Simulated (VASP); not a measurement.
A 71-atom supercell of AlN (wurtzite) holds O on the N site with a neighbouring Al vacancy in charge state +0. It is relaxed twice: without spin polarisation, and with spin polarisation and the total moment held at 2 μB. Computed with PBE GGA, VASP's PBE PAW potentials (set 64) (plane waves; VASP). Numerical set-up: PREC = Normal, LREAL = Auto, ISYM = 0, EDIFF = 1E-5, 400 eV cut-off, 1×1×1 Γ-centred mesh, Gaussian smearing of 0.050 eV, potentials Al N O.

The supercell is sampled at Γ alone, which is coarse: total energies, pressure and levels can be off, energies of defects by several tenths of an eV.

Which of the two states lies lower, and by how much?

The state with 2 μB lies lower, by 0.49 eV. This is not a singlet–triplet splitting: the run without spin polarisation cannot describe unpaired electrons of opposite spin, and a spin-polarised state with zero total moment was not tried.

The cell is a supercell with a defect, built from AlN (wurtzite).
